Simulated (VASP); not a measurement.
Level of theory: vdW-DF-cx, VASP's PBE PAW potentials (set 64) (plane waves; VASP).

Input for VASP

KPOINTS:
```
k-points along high-symmetry lines
15
Line-mode
Reciprocal
  0.000000   0.000000   0.000000 ! GAMMA
  0.500000   0.000000   0.500000 ! X

  0.500000   0.000000   0.500000 ! X
  0.625000   0.250000   0.625000 ! U

  0.375000   0.375000   0.750000 ! K
  0.000000   0.000000   0.000000 ! GAMMA

  0.000000   0.000000   0.000000 ! GAMMA
  0.500000   0.500000   0.500000 ! L

  0.500000   0.500000   0.500000 ! L
  0.500000   0.250000   0.750000 ! W

  0.500000   0.250000   0.750000 ! W
  0.500000   0.000000   0.500000 ! X
```

**INCAR**
```
NELM  =  100   ! most electronic steps
LASPH  =  .True.   ! aspherical one-centre terms
SIGMA  =  0.05
LMAXMIX  =  4
AGGAC  =  0.0
LUSE_VDW  =  .True.
GGA  =  CX
ALGO  =  Normal   ! blocked Davidson
LWAVE  =  .False.
LORBIT  =  11   ! lm-projected
PREC  =  Accurate
SYSTEM  =  SrTe
LCHARG  =  .False.
LREAL  =  .False.
ISMEAR  =  0   ! Gaussian
ICHARG  =  11   ! fixed density
EDIFF  =  1E-7   ! SCF stop (eV)
ENCUT  =  520
```

POSCAR:
```
SrTe
1
   -0.0000000000     3.3161428583     3.3161428583
    3.3161428583    -0.0000000000     3.3161428583
    3.3161428583     3.3161428583     0.0000000000
Sr Te
1 1
Direct
  0.0000000000   0.0000000000   0.0000000000
  0.5000000000   0.5000000000   0.5000000000
```

POTCAR, in this order: Sr_sv Te (PBE.64 set). Program: vasp_std. Read from the step before: CHGCAR.

What VASP printed:

**OSZICAR**
```
       N       E                     dE             d eps       ncg     rms          rms(c)
DAV:   1     0.762833847891E+02    0.76283E+02   -0.71047E+03  2160   0.116E+03
DAV:   2     0.154994490570E+01   -0.74733E+02   -0.69819E+02  2604   0.204E+02
DAV:   3    -0.304878898905E+01   -0.45987E+01   -0.44742E+01  3176   0.445E+01
DAV:   4    -0.322648624591E+01   -0.17770E+00   -0.17740E+00  3212   0.835E+00
DAV:   5    -0.322963929561E+01   -0.31530E-02   -0.31529E-02  2944   0.103E+00
DAV:   6    -0.322968846514E+01   -0.49170E-04   -0.49169E-04  2992   0.121E-01
DAV:   7    -0.322968908331E+01   -0.61817E-06   -0.61818E-06  3112   0.146E-02
DAV:   8    -0.322968909411E+01   -0.10806E-07   -0.10803E-07  2332   0.188E-03
   1 F= -.32296891E+01 E0= -.32296891E+01  d E =-.248605E-22
```

### OUTCAR
```
 val. band max:        2.8658812666   @ k =   0.0000   0.0000   0.0000

 cond. band min:       4.5132565411   @ k =   0.5000   0.0000   0.5000



 k-point     1 :       0.0000    0.0000    0.0000
  band No.  band energies     occupation
      1     -31.7286      2.00000
      2     -13.7351      2.00000
      3     -13.7351      2.00000
      4     -13.7351      2.00000
      5      -7.1697      2.00000
      6       2.8659      2.00000
      7       2.8659      2.00000
      8       2.8659      2.00000
      9       5.7489      0.00000
     10       6.1232      0.00000
     11       6.1232      0.00000
     12       6.1232      0.00000

 k-point     2 :       0.0357    0.0000    0.0357
  band No.  band energies     occupation
      1     -31.7285      2.00000
      2     -13.7368      2.00000
      3     -13.7355      2.00000
      4     -13.7355      2.00000
      5      -7.1597      2.00000
      6       2.7548      2.00000
      7       2.8462      2.00000
      8       2.8462      2.00000
      9       5.8350      0.00000
     10       6.0889      0.00000
     11       6.1732      0.00000
     12       6.1732      0.00000

 k-point     3 :       0.0714    0.0000    0.0714
  band No.  band energies     occupation
      1     -31.7282      2.00000
      2     -13.7416      2.00000
      3     -13.7369      2.00000
      4     -13.7369      2.00000
      5      -7.1307      2.00000
      6       2.4769      2.00000
      7       2.7913      2.00000
      8       2.7913      2.00000
      9       5.9924      0.00000
     10       6.0157      0.00000
     11       6.3183      0.00000
     12       6.3183      0.00000

 k-point     4 :       0.1071    0.0000    0.1071
  band No.  band energies     occupation
      1     -31.7279      2.00000
      2     -13.7492      2.00000
      3     -13.7390      2.00000
      4     -13.7390      2.00000
      5      -7.0854      2.00000
      6       2.1282      2.00000
      7       2.7117      2.00000
...
```

The density is held fixed in this step, so its total energy and stress have no physical meaning. Unless said otherwise, spin-orbit coupling is left out, though it shifts the bands of the heavy elements here.

The compound is SrTe in the rock salt structure. It was relaxed first.
